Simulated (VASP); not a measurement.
**2H-MoSSe monolayer: relaxation and electronic structure**

Wanted: how 2H-MoSSe monolayer relaxes, and what it costs to take an electron out.

Calculated with VASP 6.6.1; PBE with D3(BJ), no spin polarisation; plane waves and PAW (Se, Mo, S).

### 1. The structure

The cell holds 3 atoms: 1 Se, 1 Mo and 1 S. Cell: a = 3.250 Å, b = 3.250 Å, c = 21.393 Å, α = 90.0°, β = 90.0°, γ = 120.0°. Vacuum lies along c.

### 2. Surface relaxation

The sheet's cell relaxes in its plane with the atoms, while the vacuum is kept.

Input file INCAR:

```
SYSTEM = MoSeS
PREC = Normal
ENCUT = 400
EDIFF = 1E-05
NELM = 120
ISMEAR = -1
SIGMA = 0.05
LREAL = .FALSE.
ALGO = Fast
GGA = PE
IVDW = 12
NBANDS = 15
LORBIT = 11
LWAVE = .FALSE.
LCHARG = .FALSE.
KPAR = 2
IBRION = 2
NSW = 40
ISIF = 3
EDIFFG = -0.02
POTIM = 0.4
IDIPOL = 3
LDIPOL = .TRUE.
DIPOL = 0.5 0.5 0.502
LATTICE_CONSTRAINTS = .TRUE. .TRUE. .FALSE.
```

Input file POSCAR:

```
MoSeS
1.0
    3.2500000000      0.0000000000      0.0000000000
   -1.6250000000      2.8145825623      0.0000000000
    0.0000000000      0.0000000000     21.3930713782
Se Mo S
1 1 1
Direct
    0.3333333333      0.6666666667      0.4206969556
    0.0000000000      0.0000000000      0.5052301876
    0.3333333333      0.6666666667      0.5793030444
```

Input file KPOINTS:

```
Automatic mesh
0
Gamma
12 12 1
0 0 0
```

The projector-augmented-wave data sets are Se, Mo and S (PBE family, release 64).

On the command line:

```bash
mpirun -np 2 vasp_std
```

The log of the run:

```text
[banner, memory and clock lines left out]
running    2 mpi-ranks, on    1 nodes
 distrk:  each k-point on    1 cores,    2 groups
 distr:  one band on    1 cores,    1 groups

 POSCAR found type information on POSCAR SeMoS
 POSCAR found :  3 types and       3 ions
 LDA part: xc-table for (Slater+PW92), standard interpolation
 POSCAR, INCAR and KPOINTS ok, starting setup
 FFT: planning ... GRIDC
 FFT: planning ... GRID_SOFT
 FFT: planning ... GRID
 WAVECAR not read
 entering main loop
       N       E                     dE             d eps       ncg     rms          rms(c)
DAV:   1     0.111976042781E+03    0.11198E+03   -0.53455E+03   570   0.719E+02
DAV:   2    -0.103659661444E+02   -0.12234E+03   -0.11487E+03   902   0.157E+02
DAV:   3    -0.219919478897E+02   -0.11626E+02   -0.11490E+02   766   0.595E+01
DAV:   4    -0.221992745263E+02   -0.20733E+00   -0.20685E+00   703   0.971E+00
DAV:   5    -0.222045971230E+02   -0.53226E-02   -0.53210E-02   789   0.146E+00    0.189E+01
RMM:   6    -0.212591925415E+02    0.94540E+00   -0.42386E+00   570   0.109E+01    0.641E+00
RMM:   7    -0.210046325994E+02    0.25456E+00   -0.12109E+00   570   0.644E+00    0.618E+00
RMM:   8    -0.207614035107E+02    0.24323E+00   -0.63172E-01   570   0.473E+00    0.104E+00
RMM:   9    -0.207506644716E+02    0.10739E-01   -0.86768E-02   573   0.200E+00    0.427E-01
RMM:  10    -0.207468373207E+02    0.38272E-02   -0.11966E-02   574   0.715E-01    0.171E-01
RMM:  11    -0.207459774804E+02    0.85984E-03   -0.33476E-03   572   0.367E-01    0.106E-01
RMM:  12    -0.207459995818E+02   -0.22101E-04   -0.78991E-04   586   0.173E-01    0.571E-02
RMM:  13    -0.207461008954E+02   -0.10131E-03   -0.51332E-04   570   0.116E-01    0.574E-02
RMM:  14    -0.207461434685E+02   -0.42573E-04   -0.95292E-05   553   0.582E-02    0.175E-02
RMM:  15    -0.207464269926E+02   -0.28352E-03   -0.11882E-04   532   0.529E-02    0.177E-02
RMM:  16    -0.207465255905E+02   -0.98598E-04   -0.35650E-05   485   0.308E-02    0.130E-02
RMM:  17    -0.207465974919E+02   -0.71901E-04   -0.12572E-05   413   0.183E-02    0.347E-03
RMM:  18    -0.207466306676E+02   -0.33176E-04   -0.31292E-06   381   0.907E-03    0.330E-03
RMM:  19    -0.207466513798E+02   -0.20712E-04   -0.18723E-06   342   0.662E-03    0.141E-03
RMM:  20    -0.207466546230E+02   -0.32432E-05   -0.45913E-07   223   0.418E-03
   1 F= -.21710746E+02 E0= -.21710746E+02  d E =-.217107E+02
 curvature:   0.00 expect dE= 0.000E+00 dE for cont linesearch  0.000E+00
 trial: gam= 0.00000 g(F)=  0.149E+00 g(S)=  0.151E+00 ort = 0.000E+00 (trialstep = 0.100E+01)
 search vector abs. value=  0.300E+00
 bond charge predicted
       N       E                     dE             d eps       ncg     rms          rms(c)
DAV:   1    -0.209245220462E+02   -0.17787E+00   -0.14231E+01   598   0.230E+01    0.529E+00
RMM:   2    -0.208175209147E+02    0.10700E+00   -0.50575E-01   570   0.521E+00    0.362E+00
RMM:   3    -0.207945691509E+02    0.22952E-01   -0.23884E-01   570   0.324E+00    0.116E+00
RMM:   4    -0.207679027279E+02    0.26666E-01   -0.69221E-02   570   0.176E+00    0.533E-01
RMM:   5    -0.207680051168E+02   -0.10239E-03   -0.79486E-03   572   0.578E-01    0.479E-01
RMM:   6    -0.207678716842E+02    0.13343E-03   -0.14500E-03   570   0.265E-01    0.333E-01
RMM:   7    -0.207675015335E+02    0.37015E-03   -0.86305E-04   570   0.196E-01    0.120E-01
RMM:   8    -0.207674552541E+02    0.46279E-04   -0.40138E-04   570   0.116E-01    0.740E-02
RMM:   9    -0.207674618942E+02   -0.66401E-05   -0.65763E-05   549   0.507E-02
   2 F= -.21808792E+02 E0= -.21808792E+02  d E =-.980461E-01
[...]
3 F= -.21825852E+02 E0= -.21825852E+02  d E =-.115106E+00
[...]
4 F= -.21841417E+02 E0= -.21841417E+02  d E =-.155653E-01
[...]
5 F= -.21846287E+02 E0= -.21846287E+02  d E =-.204350E-01
[...]
6 F= -.21846383E+02 E0= -.21846383E+02  d E =-.205316E-01
[...]
7 F= -.21846943E+02 E0= -.21846943E+02  d E =-.560277E-03
[...]
8 F= -.21847624E+02 E0= -.21847624E+02  d E =-.124089E-02
 curvature:  -0.37 expect dE=-0.481E-04 dE for cont linesearch -0.641E-06
 ZBRENT: interpolating
 opt :   0.6385  next Energy=   -21.847625 (dE=-0.124E-02)
 bond charge predicted
       N       E                     dE             d eps       ncg     rms          rms(c)
DAV:   1    -0.208455876161E+02    0.52512E-04   -0.88298E-05   815   0.573E-02    0.101E-02
RMM:   2    -0.208455885170E+02   -0.90097E-06   -0.45574E-06   314   0.138E-02
   9 F= -.21847623E+02 E0= -.21847623E+02  d E =-.123981E-02
 curvature:  -0.36 expect dE=-0.143E-04 dE for cont linesearch -0.123E-06
 trial: gam= 0.00614 g(F)=  0.182E-04 g(S)=  0.219E-04 ort = 0.385E-04 (trialstep = 0.103E+01)
 search vector abs. value=  0.408E-04
 reached required accuracy - stopping structural energy minimisation
```

The job ended after 32 s (2 MPI ranks of AMD EPYC 9R14 (Zen 4), shared host; peak memory 0.37 GiB).

Lines that name or quote the potential files are left out of all logs, and their timing lines are given in words.

OUTCAR, selected parts (step 2):

```text
ion  position               nearest neighbor table
   1  0.333  0.667  0.421-   2 2.61   2 2.61   2 2.61
   2  0.000  0.000  0.505-   3 2.46   3 2.46   3 2.46   1 2.61   1 2.61   1 2.61
   3  0.333  0.667  0.579-   2 2.46   2 2.46   2 2.46

  LATTYP: Found a hexagonal cell.
 ALAT       =     3.2500000000
 C/A-ratio  =     6.5824835010

 Subroutine GETGRP returns: Found  6 space group operations
 (whereof  6 operations were pure point group operations)

The static configuration has the point symmetry C_3v.

 Found     19 irreducible k-points:

   k-points           NKPTS =     19   k-points in BZ     NKDIM =     19   number of bands    NBANDS=     15

   dimension x,y,z NGX =    16 NGY =   16 NGZ =  108
   dimension x,y,z NGXF=    32 NGYF=   32 NGZF=  216

   ENCUT  =  400.0 eV  29.40 Ry    5.42 a.u.   5.30  5.30 34.89*2*pi/ulx,y,z

   NELECT =      18.0000    total number of electrons

 k-points in reciprocal lattice and weights: Automatic mesh
   0.00000000  0.00000000  0.00000000       0.007
   0.08333333 -0.00000000  0.00000000       0.042
   0.16666667 -0.00000000  0.00000000       0.042
   0.25000000 -0.00000000  0.00000000       0.042
   0.33333333 -0.00000000  0.00000000       0.042
   0.41666667 -0.00000000  0.00000000       0.042
   0.50000000 -0.00000000  0.00000000       0.021
   0.08333333  0.08333333  0.00000000       0.042
   0.16666667  0.08333333  0.00000000       0.083
[...]
0.33333333  0.25000000  0.00000000       0.083
   0.33333333  0.33333333  0.00000000       0.014

 Edisp (eV)   -1.00199

 dipolmoment           0.000000      0.000000      0.037270 electrons x Angstroem

 average (electrostatic) potential at core
       1 -60.6331       2 -45.8564       3 -93.7528

 E-fermi :  -1.6906

 k-point     1 :       0.0000    0.0000    0.0000
  band No.  band energies     occupation
    ...
      5      -4.9194      2.00000
      6      -4.4957      2.00000
      7      -3.6424      2.00000
      8      -3.6424      2.00000
      9      -2.6195      2.00000
     10       0.3970      0.00000
     11       0.3970      0.00000
     12       0.7254      0.00000
     13       0.7254      0.00000
     14       2.2355      0.00000
    ...

 k-point     2 :       0.0833   -0.0000    0.0000
  band No.  band energies     occupation
    ...
      5      -4.8377      2.00000
      6      -4.6805      2.00000
      7      -3.7810      2.00000
      8      -3.5836      2.00000
      9      -2.6432      2.00000
     10       0.2077      0.00000
     11       0.3104      0.00000
     12       0.4645      0.00000
     13       0.6756      0.00000
     14       2.4129      0.00000
    ...

 k-point     3 :       0.1667   -0.0000    0.0000
  band No.  band energies     occupation
    ...
      5      -5.1942      2.00000
      6      -4.6943      2.00000
      7      -4.0143      2.00000
      8      -3.6525      2.00000
      9      -2.8222      2.00000
     10      -0.3673      0.00000
     11       0.1102      0.00000
     12       0.2102      0.00000
     13       0.9564      0.00000
     14       2.8269      0.00000
    ...

 Edisp (eV)   -1.00203

  Total      -0.02919    -0.02919    -0.07458     0.00000     0.00000     0.00000
  in kB      -0.24416    -0.24416    -0.62387     0.00000     0.00000     0.00000
  external pressure =       -0.37 kB  Pullay stress =        0.00 kB

  energy-cutoff  :      400.00
  volume of cell :      191.54
      direct lattice vectors                 reciprocal lattice vectors
     3.215353067  0.000000000  0.000000000     0.311007836  0.179560458  0.000000000
    -1.607676534  2.784577438  0.000000000    -0.000000000  0.359120916  0.000000000
     0.000000000  0.000000000 21.393071378     0.000000000  0.000000000  0.046744106

 POSITION                                       TOTAL-FORCE (eV/Angst)
 -----------------------------------------------------------------------------------
     -0.00000      1.85638      9.08130         0.000000      0.000000      0.013499
      0.00000      0.00000     10.79235         0.000000      0.000000      0.003202
     -0.00000      1.85638     12.32784        -0.000000      0.000000     -0.016701
 -----------------------------------------------------------------------------------
    total drift:                                0.000000     -0.000005     -0.002741

  FREE ENERGIE OF THE ION-ELECTRON SYSTEM (eV)
  ---------------------------------------------------
  free  energy   TOTEN  =       -21.8476229694 eV

  energy  without entropy=      -21.8476229627  energy(sigma->0) =      -21.84762297

 reached required accuracy - stopping structural energy minimisation

 vacuum level on the upper side and lower side of the slab         3.272         2.519

 total charge
# of ion       s       p       d       tot
------------------------------------------
    1        1.481   2.332   0.063   3.877
    2        0.406   0.570   4.396   5.372
    3        1.362   2.331   0.000   3.694
--------------------------------------------------
tot          3.249   5.233   4.460  12.942

[... 3 further parts left out ...]
```

CONTCAR:

```
MoSeS
   1.00000000000000
     3.2153530673857631    0.0000000000000000    0.0000000000000000
    -1.6076765336928815    2.7845774384928434    0.0000000000000000
     0.0000000000000000    0.0000000000000000   21.3930713781999984
  Se              Mo              S
     1     1     1
Direct
     0.3333333332999970    0.6666666667000030    0.4244974201103171
     0.0000000000000000    0.0000000000000000    0.5044786957181724
     0.3333333332999970    0.6666666667000030    0.5762540717715093
```

This run has no spin polarisation, so a moment on Mo, if there is one, isn't seen. The gap is read on the k-mesh alone, so it is an upper bound where the band edges lie off the mesh. LASPH is off, so gradient terms of the non-spherical density inside the spheres are left out; for open d or f shells this can shift gaps and moments. The data set Mo keeps the semicore shell frozen, which is cheaper and a little less accurate. The run keeps the 6 symmetry operations of its start, so it cannot find a distortion of lower symmetry.

Step by step:

| step | energy less that of the first step (eV) | largest force (eV/Å) | pressure (GPa) | volume (Å³) |
| --- | --- | --- | --- | --- |
| 1 | 0.0000 | 1.5563 | -2.58 | 195.69 |
| 2 | -0.0980 | 0.0746 | 1.20 | 183.68 |
| 3 | -0.1151 | 0.4239 | 0.00 | 186.85 |
| 4 | -0.1307 | 0.2346 | -0.01 | 189.01 |
| 5 | -0.1355 | 0.2256 | 0.00 | 190.82 |
| 6 | -0.1356 | 0.2469 | 0.02 | 191.07 |
| 7 | -0.1362 | 0.1836 | -0.05 | 191.90 |
| 8 | -0.1369 | 0.0205 | -0.06 | 191.55 |
| 9 | -0.1369 | 0.0167 | -0.04 | 191.54 |

| cell as run | before | after | change |
| --- | --- | --- | --- |
| a (Å) | 3.250 | 3.215 | -1.1 % |
| b (Å) | 3.250 | 3.215 | -1.1 % |

The atoms that moved most (Å, along periodic axes as changes of fractional coordinates times the final cell, across vacuum about the mean position):

| atom | dx | dy | dz | length |
| --- | --- | --- | --- | --- |
| Se1 | 0.000 | 0.000 | 0.081 | 0.081 |
| S3 | 0.000 | 0.000 | -0.065 | 0.065 |
| Mo2 | 0.000 | 0.000 | -0.016 | 0.016 |

The relaxed structure:

```xyz
3
Lattice="3.2154 0.0000 0.0000 -1.6077 2.7846 0.0000 0.0000 0.0000 21.3931" Properties=species:S:1:pos:R:3
Se    0.0000    1.8564    9.0813
Mo    0.0000    0.0000   10.7923
S     0.0000    1.8564   12.3278
```

Numbers from this step:

| Property | Result |
| --- | --- |
| electronic cycles | 67 |
| electrons | 18 |
| free energy (TOTEN) | -21.85 eV |
| Fermi energy | -1.691 eV |
| labelled metallic, from the levels on this mesh | no |
| dipole moment | 0, 0, 0.03727 e·Å |
| gap on the k-mesh | 1.673 eV |
| least direct gap on the k-mesh | 1.673 eV |

The run ended after 9 ionic steps, 0.137 eV below its first step, once forces and stress met EDIFFG = -0.02.

Only the dipole across the slab is computed (IDIPOL = 3); zeros along the plane are no results.

VASP counts the dipole in electrons times Å, so a positive number points the physical dipole along −c.

[end of part 1 of 3]

[Lines on the potential files, build, host, timing and source positions are cut from VASP's logs without a mark.]

[Logs are printed without paths, hosts, clocks, repeated set-up lines and the standing remarks that a program may print on its own settings, such as how far it seeks lower states.]

[Hosts, paths, dates, database ids (printed as entryN), source tags and the programs' standing remarks are cut or masked in the printed files.]

[In band tables of VASP the shares of atoms and orbitals are scaled to a sum of 1 inside the atoms' spheres.]

[Runs that stopped without an error message from VASP are left out.]
